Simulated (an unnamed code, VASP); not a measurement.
# Cross-check of BaTiO3 between VASP and the unnamed code, part 3 of 3

Wanted: the spread between two codes on one cell, functional and k mesh. The cell is taken from a series of runs on this material, whose earlier steps may have relaxed, scaled, displaced or heated it; both programs get it as it stands.

VASP 6.6.1 and the unnamed code.

So far: Set-up; VASP: zone-centre phonons, PBEsol.

## (3) the unnamed code: zone-centre phonons, PBEsol

Level of this step: the unnamed code beside VASP: Kohn-Sham DFT, plane waves, PBEsol (unnamed code).

The unnamed code runs on its PAW soft_1 files.

The same cell, functional and mesh now go to the unnamed code, which takes its cutoff from its data sets.

Contents of input.yaml:

```yaml
crystal:
  lattice:
    - [3.9554946868, 0.0, 0.0]
    - [0.0, 3.9554946868, 0.0]
    - [0.0, 0.0, 4.0459556132]
  atoms:
    - { symbol: Ba, position: [0.0, 0.0, 0.9949694209] }
    - { symbol: Ti, position: [0.5, 0.5, 0.4797618719] }
    - { symbol: O, position: [0.5, 0.0, 0.5142814528] }
    - { symbol: O, position: [0.5, 0.5, 0.0250045299] }
    - { symbol: O, position: [0.0, 0.5, 0.5142814528] }
kpoints:
  mp_grid: { grid: [6, 6, 6] }
hamiltonian:
  xc: pbesol
  pseudopotentials: { kind: paw, paw: { folder: soft_1 }, xc_functional: pbe }
scf:
  occupations: { method: fixed }
output:
  eigenvalues: true
phonons:
  method: dfpt
  dielectric: true
  rigid_motions: translations
```

Run with:

```console
> dft run input.yaml --threads 4 --pin off --max-ram 16384MiB --backend cpu --events-out ev --progress --plain --runs-dir out
```

Numbers of over 12 decimals in the logs are rounded to 6 here.

What it wrote:

```text
Engine: dft, aarch64-unknown-linux-gnu
Pseudopotentials: kind: paw
Pseudopotential: Ba, paw, valence charge 10, recommended cutoff 420 eV (normal), soft_1/Ba.paw
Pseudopotential: Ti, paw, valence charge 12, recommended cutoff 420 eV (normal), soft_1/Ti.paw
Pseudopotential: O, paw, valence charge 6, recommended cutoff 420 eV (normal), soft_1/O.paw
Functional definition: PBEsol
  exchange = pbesol_x
  correlation = pbesol_c
Crystal: 5 atoms, lattice volume = 63.303 Å³
Basis set: ecut = 420 eV, 1229 PW (Γ), exchange–correlation on 54×54×60 points (8 copies of the dense FFT grid, shifted against one another)
Bands: 25, of which v1, the nominal top of the filled ones, is band 20 counted from 1 (19 counted from 0)
Symmetry: 8 space group operations
k-points: 112 of 216 (irreducible under 1 space group operation, time reversal used)
Non-local potential: Ba, projectors of the file, l = 0: 3, l = 1: 2, l = 2: 2, l = 3: 2
Non-local potential: Ti, projectors of the file, l = 0: 3, l = 1: 2, l = 2: 3, l = 3: 1
Non-local potential: O, projectors of the file, l = 0: 2, l = 1: 2, l = 2: 1
PAW form: soft (Blöchl's): semilocal exchange-correlation on the pseudo side does not see the compensation charge
PAW frozen core: Ba, regenerated for the run's functional, and the local potential with it (the file was generated under x = pbe(κ = 0.804, μ = 0.219515), c = pbe(β = 0.066725))
PAW frozen core: Ti, regenerated for the run's functional, and the local potential with it (the file was generated under x = pbe(κ = 0.804, μ = 0.219515), c = pbe(β = 0.066725))
PAW frozen core: O, regenerated for the run's functional, and the local potential with it (the file was generated under x = pbe(κ = 0.804, μ = 0.219515), c = pbe(β = 0.066725))
PAW one-centre angular grid: Ba, 194 points (default); XC on 64 Gauss nodes
PAW one-centre angular grid: Ti, 590 points (default); XC on 64 Gauss nodes
PAW one-centre angular grid: O, 110 points (default); XC on 64 Gauss nodes
Initial density: superposition of atomic densities (chi_scale 0.1, normalization cell, long waves kept (reshape's long-wave potential 0.00 eV rms))
Initial wavefunctions: pseudopotential atomic-orbital guess
Functional: x = pbesol(κ = 0.804, μ = 0.123457), c = pbesol(β = 0.046)
SCF iter   1: F=—  HF=-10028.065644 eV  |F-HF|=—  |Δ(HF+E_count)|=         —  Δρ=5.59e-2  dr2=1.99e0  ethr=3.10e-3  ⟨swp⟩=4.8  Hψ=10852  notcnv=0  defer=232
preconditioner: auto → Resta (q_TF=auto, 2.527 Å⁻¹)  ε∞=5.8  [insulator: Δε(μ)=2.148 eV  Ē_g=11.628 eV  n_scr=18 (ndim 8)  ℏωp=25.6 eV  f_vac=0.000  ε∞_Penn≈5.8]
SCF iter   2: F=—  HF=-10027.706106 eV  |F-HF|=—  |Δ(HF+E_count)|=   3.60e-1  Δρ=2.36e-2  dr2=4.68e-1  ethr=3.10e-3  ⟨swp⟩=2.6  Hψ=5359  notcnv=0  defer=129
SCF iter   3: F=—  HF=-10027.652868 eV  |F-HF|=—  |Δ(HF+E_count)|=   5.32e-2  Δρ=1.25e-2  dr2=9.17e-2  ethr=1.17e-3  ⟨swp⟩=2.0  Hψ=4602  notcnv=0  defer=224
SCF iter   4: F=—  HF=-10027.646202 eV  |F-HF|=—  |Δ(HF+E_count)|=   6.67e-3  Δρ=8.71e-3  dr2=5.19e-2  ethr=2.29e-4  ⟨swp⟩=2.8  Hψ=5164  notcnv=0  defer=232
SCF iter   5: F=—  HF=-10027.638736 eV  |F-HF|=—  |Δ(HF+E_count)|=   7.47e-3  Δρ=2.46e-3  dr2=3.87e-3  ethr=1.30e-4  ⟨swp⟩=2.0  Hψ=3934  notcnv=0  defer=279
SCF iter   6: F=—  HF=-10027.638648 eV  |F-HF|=—  |Δ(HF+E_count)|=   8.82e-5  Δρ=8.47e-4  dr2=4.05e-4  ethr=9.66e-6  ⟨swp⟩=2.1  Hψ=4026  notcnv=0  defer=332
SCF iter   7: F=—  HF=-10027.638615 eV  |F-HF|=—  |Δ(HF+E_count)|=   3.29e-5  Δρ=1.46e-4  dr2=9.55e-6  ethr=1.01e-6  ⟨swp⟩=2.0  Hψ=4274  notcnv=0  defer=219
SCF iter   8: F=—  HF=-10027.638619 eV  |F-HF|=—  |Δ(HF+E_count)|=   4.54e-6  Δρ=3.16e-5  dr2=5.42e-7  ethr=2.39e-8  ⟨swp⟩=2.0  Hψ=4252  notcnv=0  defer=115
SCF iter   9: F=—  HF=-10027.638619 eV  |F-HF|=—  |Δ(HF+E_count)|=   5.96e-8  Δρ=5.60e-6  dr2=2.53e-8  ethr=1.35e-9  ⟨swp⟩=2.8  Hψ=5237  notcnv=0  defer=113
SCF iter  10: F=—  HF=-10027.638619 eV  |F-HF|=—  |Δ(HF+E_count)|=   1.20e-8  Δρ=2.52e-6  dr2=3.41e-9  ethr=6.34e-11  ⟨swp⟩=2.2  Hψ=4010  notcnv=0  defer=113
SCF iter  11: F=-10027.638619 eV  HF=-10027.638619 eV  |F-HF|=3.64e-12  |Δ(HF+E_count)|=  3.89e-10  Δρ=2.63e-7  dr2=5.15e-11  ethr=1.00e-12  ⟨swp⟩=10.6  Hψ=19700  notcnv=0
SCF 1 converged in 11 iterations: F = -10027.638619 eV  dr2 = 5.15e-11
  greatest PAW one-centre occupation: 0.998 electrons in one spin orbital (limit 2), on the Ti atom at site 1 (counted from 0), in its partial waves of l = 0
DFPT response loops at Γ: preconditioner auto → none (the input reference at scf.mixing.eps_inf says where Resta's filter doesn't serve); β = 0.50; Broyden in place of MSR1
── the response to a field inside a basis, on 6×6×6 k-points: an SCF that follows is theirs, and a resumed run solves both again ──
Bands: 21, of which v1, the nominal top of the filled ones, is band 20 counted from 1 (19 counted from 0)
k-points: 18 of 216 (time reversal used)
Initial density: handed on by an earlier stage of this run
Initial wavefunctions: pseudopotential atomic-orbital guess (no wavefunctions were taken with the density)
Eigensolver: Dense (18 Hₖ)
SCF iter   1: F=—  HF=-10027.631297 eV  |F-HF|=—  |Δ(HF+E_count)|=         —  Δρ=3.46e-4  dr2=1.48e-5  ethr=1.00e-1
preconditioner: auto → Resta (q_TF=auto, 2.527 Å⁻¹)  ε∞=7.0  [insulator: Δε(μ)=2.261 eV  Ē_g=10.769 eV  n_scr=18 (ndim 8)  ℏωp=26.4 eV  f_vac=0.000  ε∞_Penn≈7.0]
SCF iter   2: F=—  HF=-10027.631300 eV  |F-HF|=—  |Δ(HF+E_count)|=   2.09e-6  Δρ=1.60e-4  dr2=7.16e-6  ethr=3.71e-8
SCF iter   3: F=—  HF=-10027.631300 eV  |F-HF|=—  |Δ(HF+E_count)|=   7.43e-7  Δρ=8.49e-5  dr2=1.27e-6  ethr=1.79e-8
SCF iter   4: F=-10027.631300 eV  HF=-10027.631300 eV  |F-HF|=3.16e-8  |Δ(HF+E_count)|=   1.53e-7  Δρ=1.23e-5  dr2=7.26e-8  ethr=3.19e-9
SCF 1 converged in 4 iterations: F = -10027.631300 eV  dr2 = 7.26e-8
DFPT response loops at Γ: mixed as the last ones told, above
SCF converged after 11 iterations
Free energy (F): -10027.638619 eV
Harris-Foulkes:  -10027.638619 eV  (|F-HF|=3.64e-12)
Internal energy: -10027.638619 eV  (E = F + TS)
E sigma→0 (E₀):  -10027.638619 eV
Fermi energy:    10.411667 eV
--- Per-component energies (eV) ---
  E_band       = -137.170822
  E_kinetic    = 945.991235
  E_local      = -2168.775305  (includes V_loc(G=0)·N_el)
  E_nonlocal   = 311.065377
  E_hartree    = 833.256932
  E_xc         = -527.622972
  E_vxc        = -550.332278  (∫ρ·V_xc dr)
  E_paw        = -6595.398810  (= ΣΔE_a)
  E_vpaw       = -341.635763  (= ΣTr[D̂ρ^β])
  E_aug_tail   = 0.002220  (compensation charges beyond the density's cutoff)
  E_ewald      = -2826.553982
  E_core_change = 0.396686  (= ΣΔE_core)
  E_smearing   = -0.000000  (= −TS)
  E_closure    = 0.000000  (closes the sum)
  Σ components = -10027.638619   (vs F -10027.638619, Δ=0.00e0)
--- Band table (eV; the first three rows and the last of 112) ---
  k-point 0: bands = [... 16 lower, 9.1206, 9.9537, 10.0438, 10.0438, 12.2646, 12.6456, 12.6456, 14.6945, ... 1 higher]
  k-point 1: bands = [... 16 lower, 8.9081, 9.4504, 9.9635, 9.9635, 12.2957, 13.0332, 13.0332, 14.6909, ... 1 higher]
  k-point 2: bands = [... 16 lower, 8.5391, 8.7062, 9.8028, 9.8028, 12.3599, 13.7416, 13.7416, 14.6903, ... 1 higher]
  k-point 111: bands = [... 16 lower, 7.9722, 10.1873, 10.1873, 10.4117, 14.7261, 14.7261, 14.7769, 16.9159, ... 1 higher]
--- Phonons (Γ-DFPT): 9 representative perturbations + reference, on 112 of 216 k-points (Σ response iterations 29) ---
  k mesh reduced under 1 symmetry operation, with k and −k counted as one. Each operation leaves every solved perturbation unchanged. A smaller set is not considered because the run solves the response to a homogeneous field
  ASR residual: 1.522e-4 → 0.000e0 eV/Å²; symmetrization residual: 6.926e-6 eV/Å²
  ASR residual per site (eV/Å²): 1.52e-4 9.90e-5 3.60e-5 3.46e-5 3.60e-5
  Γ frequencies (cm⁻¹): -113.94 -113.94 0.00 0.00 0.00 163.50 170.23 170.23 283.69 286.52 286.52 313.47 467.77 467.77 519.58
  ε∞ (high-frequency dielectric tensor):
        6.440073     0.000000    -0.000000
        0.000000     6.440073     0.000000
       -0.000000     0.000000     5.723244
  softest optical mode at Γ: -113.94 cm⁻¹; the repairs (sum rule, projections) moved no ω² at Γ by more than (1.54 cm⁻¹)²
  Born effective charges Z* (e; rows j = field, columns β = displacement):
    site 0:
         2.76016    0.00000    0.00000
         0.00000    2.76016    0.00000
        -0.00000    0.00000    2.86009
    site 1:
         7.02568    0.00000   -0.00000
         0.00000    7.02568    0.00000
        -0.00000    0.00000    5.72941
    site 2:
        -2.13985    0.00000   -0.00000
         0.00000   -5.61402    0.00000
        -0.00000    0.00000   -1.96763
    site 3:
        -2.03197    0.00000    0.00000
         0.00000   -2.03197    0.00000
         0.00000    0.00000   -4.65424
    site 4:
        -5.61402    0.00000    0.00000
         0.00000   -2.13985    0.00000
         0.00000    0.00000   -1.96763
  Z* charge neutrality: 7.519e-3 e pre-enforcement
  solved inside a basis spanned on kpoints, on 6×6×6 k-points, its susceptibility summed on 10×10×8: ε∞ is read to err by 2.2e-2, Z* by 4.9e-2 e (field_mesh: kpoints solves on kpoints); Z* is corrected for what the basis lacks
  optical modes at Γ without the LO–TO term, one row a degenerate level:
      ω (cm⁻¹)  modes    IR ((D/Å)²/amu)
       -113.94      2           154.0438
        163.50      1             6.2236
        170.23      2             3.7997
        283.69      1             0.0000
        286.52      2             0.5520
        313.47      1            38.8438
[...]
optical modes at Γ + LO–TO along q̂ = [1.0000, 0.0000, 0.0000]:
      ω (cm⁻¹)  modes    IR ((D/Å)²/amu)
[...]
optical modes at Γ + LO–TO along q̂ = [0.0000, 1.0000, 0.0000]:
      ω (cm⁻¹)  modes    IR ((D/Å)²/amu)
[...]
optical modes at Γ + LO–TO along q̂ = [0.0000, 0.0000, 1.0000]:
      ω (cm⁻¹)  modes    IR ((D/Å)²/amu)
       -113.94      2           154.0438
        170.23      2             3.7997
        184.84      1             0.2357
        283.69      1             0.0000
        286.52      2             0.5520
        453.60      1             4.0755
        467.77      2             7.7553
        711.27      1            55.2871
```

Run time: 85 s. Hardware: 4 threads of Arm Neoverse V1, shared host; peak memory 1.1 GiB.

## (4) Differences

Known differences besides the potentials themselves: fixed occupations in the unnamed code, narrow Gaussian smearing in VASP; VASP's response is taken on the typed mesh, the unnamed code refines its own for the field response alone; the cutoff is 420 eV in the unnamed code and 600 eV in VASP; the unnamed code makes its cores anew for this functional, VASP keeps those of its PBE data sets. Total energies have different zeros and are not compared.

Compared:

```csv
quantity,unnamed code,VASP,difference
ε∞ xx,6.44,6.47,-0.49 %
ε∞ yy,6.44,6.47,-0.49 %
ε∞ zz,5.72,5.76,-0.72 %
Born charge of Ba1 (mean of the diagonal) (e),2.79,2.77,+0.02
Born charge of Ti2 (mean of the diagonal) (e),6.59,6.64,-0.04
Born charge of O3 (mean of the diagonal) (e),-3.24,-3.25,+0.01
"optical mode 1 to 2 (imaginary, printed as negative) (cm⁻¹)",-113.9,-96.9,-17.1
optical mode 3 (cm⁻¹),163.5,175.0,-6.58 %
optical mode 4 to 5 (cm⁻¹),170.2,180.3,-5.57 %
optical mode 6 (cm⁻¹),283.7,293.7,-3.39 %
optical mode 7 to 8 (cm⁻¹),286.5,295.4,-3.00 %
optical mode 9 (cm⁻¹),313.5,321.9,-2.61 %
optical mode 10 to 11 (cm⁻¹),467.8,471.9,-0.87 %
optical mode 12 (cm⁻¹),519.6,527.3,-1.46 %
```

Modes are paired by rising frequency, not by their patterns, so a pair may set unlike modes beside each other; they are those without the splitting of longitudinal modes.

## (5) Summary of results

```
r.m.s. difference of the optical zone-centre modes, each program's sorted by frequency (zone-centre phonons, PBEsol) : 11 cm⁻¹
difference in optical mode 3 (zone-centre phonons, PBEsol)                                                           : -6.6 %
```

What this shows: The r.m.s. difference of the optical zone-centre modes, each program's sorted by frequency is 11 cm⁻¹ (zone-centre phonons, PBEsol). Among the rows given in per cent, the largest difference of the zone-centre phonons, PBEsol pair is in optical mode 3, -6.6 %. What causes the difference of the zone-centre phonons, PBEsol pair stays open here. 1 further pair of this series is not shown here. How closely two codes agree says nothing of how well the functional describes the real material.

[Lines on the potential files, build, host, timing and source positions are cut from VASP's logs without a mark.]

[Logs are printed without paths, hosts, clocks, repeated set-up lines and the standing remarks that a program may print on its own settings, such as how far it seeks lower states.]

[Hosts, paths, dates, database ids (printed as entryN), source tags and the programs' standing remarks are cut or masked in the printed files.]

[VASP runs that did not converge can be left out without a line of their own.]
